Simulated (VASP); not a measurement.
A convergence study with VASP on K2S (antifluorite): one setting is varied, all else stays as given below, so the limit is that of these other settings.

```xyz
3
Lattice="0.0000 3.7050 3.7050 3.7050 0.0000 3.7050 3.7050 3.7050 0.0000" Properties=species:S:1:pos:R:3 pbc="T T T"
K      1.8525     1.8525     1.8525
K      5.5575     5.5575     5.5575
S      0.0000     0.0000     0.0000
```

All values below come from PBE GGA, VASP's PBE PAW potentials (set 64) (plane waves; VASP). The tightest run used: 550 eV cut-off, 14×14×14 Γ-centred mesh, tetrahedra with Blöchl corrections, potentials K_sv S.

Gaps are read on the run's mesh, which can miss a band edge.

Problem. The settings run are 3×3×3 mesh; 4×4×4 mesh; 5×5×5 mesh; 6×6×6 mesh; 7×7×7 mesh; 8×8×8 mesh; 9×9×9 mesh; 10×10×10 mesh; 11×11×11 mesh; 12×12×12 mesh; 13×13×13 mesh; 14×14×14 mesh. From which on does the energy per atom stay within 0.001 eV/atom of the tightest run?

Solution. From 4×4×4 mesh on: it is off by 0.0001 there and by no more than 0.001 in any finer run, while 3×3×3 mesh narrowly fails: its difference, 0.0010 when rounded, is just over 0.001 before rounding.
| setting | E (eV/atom) | gap on the mesh (eV) | irreducible k-points | difference judged (eV/atom) |
|---|---|---|---|---|
| 3×3×3 mesh | -3.1381 | 2.402 | 4 | 0.0010 |
| 4×4×4 mesh | -3.1391 | 2.375 | 8 | 0.0001 |
| 5×5×5 mesh | -3.1391 | 2.384 | 10 | 0.0000 |
| 6×6×6 mesh | -3.1392 | 2.375 | 16 | 0.0000 |
| 7×7×7 mesh | -3.1392 | 2.380 | 20 | 0.0000 |
| 8×8×8 mesh | -3.1392 | 2.375 | 29 | 0.0000 |
| 9×9×9 mesh | -3.1392 | 2.378 | 35 | 0.0000 |
| 10×10×10 mesh | -3.1392 | 2.375 | 47 | 0.0000 |
| 11×11×11 mesh | -3.1392 | 2.377 | 56 | 0.0000 |
| 12×12×12 mesh | -3.1392 | 2.375 | 72 | 0.0000 |
| 13×13×13 mesh | -3.1392 | 2.376 | 84 | 0.0000 |
| 14×14×14 mesh | -3.1392 | 2.375 | 104 | 0.0000 |

Left out are rungs that failed or repeat a setting and relaxations that didn't move; long series are thinned to 24 rows.

The compound is K2S in the antifluorite structure. The cell was not relaxed at this level.
